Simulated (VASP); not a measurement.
OSZICAR of a VASP run on BeO (wurtzite):

**OSZICAR**
```
       N       E                     dE             d eps       ncg     rms          rms(c)
DAV:   1     0.721906055550E+02    0.72191E+02   -0.95469E+03   968   0.143E+03
DAV:   2    -0.267032653587E+02   -0.98894E+02   -0.92570E+02  1252   0.303E+02
DAV:   3    -0.306014923230E+02   -0.38982E+01   -0.38834E+01  1252   0.637E+01
DAV:   4    -0.306349600071E+02   -0.33468E-01   -0.33437E-01  1184   0.668E+00
DAV:   5    -0.306354364989E+02   -0.47649E-03   -0.47639E-03  1228   0.678E-01    0.905E+00
DAV:   6    -0.284728706703E+02    0.21626E+01   -0.75214E+00  1100   0.248E+01    0.290E+00
DAV:   7    -0.284605646792E+02    0.12306E-01   -0.14132E-01  1128   0.388E+00    0.185E+00
DAV:   8    -0.284688007179E+02   -0.82360E-02   -0.40547E-02  1048   0.293E+00    0.265E-01
DAV:   9    -0.284677729766E+02    0.10277E-02   -0.28722E-03  1248   0.543E-01    0.704E-02
DAV:  10    -0.284680965286E+02   -0.32355E-03   -0.78201E-04  1088   0.241E-01    0.495E-02
DAV:  11    -0.284680619968E+02    0.34532E-04   -0.15893E-04  1212   0.119E-01    0.404E-03
DAV:  12    -0.284680618774E+02    0.11935E-06   -0.39558E-06  1140   0.222E-02    0.195E-03
DAV:  13    -0.284680619697E+02   -0.92240E-07   -0.11874E-06  1148   0.104E-02    0.178E-03
DAV:  14    -0.284680618831E+02    0.86578E-07   -0.13182E-07   768   0.366E-03
   1 F= -.28468062E+02 E0= -.28468062E+02  d E =-.794390E-17
```

Problem. Which electronic solver shows in the log?

Solution. It is blocked Davidson (ALGO = Normal, or the opening steps of other solvers). The INCAR had ALGO = Normal.

Problem. Can the final energy be trusted as converged?

Solution. The run converged. It stopped with EDIFF = 1E-7, NELM = 100 (PBE GGA, plane waves, VASP's PBE PAW potentials (set 64)).

The compound is BeO in the wurtzite structure. It was relaxed first.
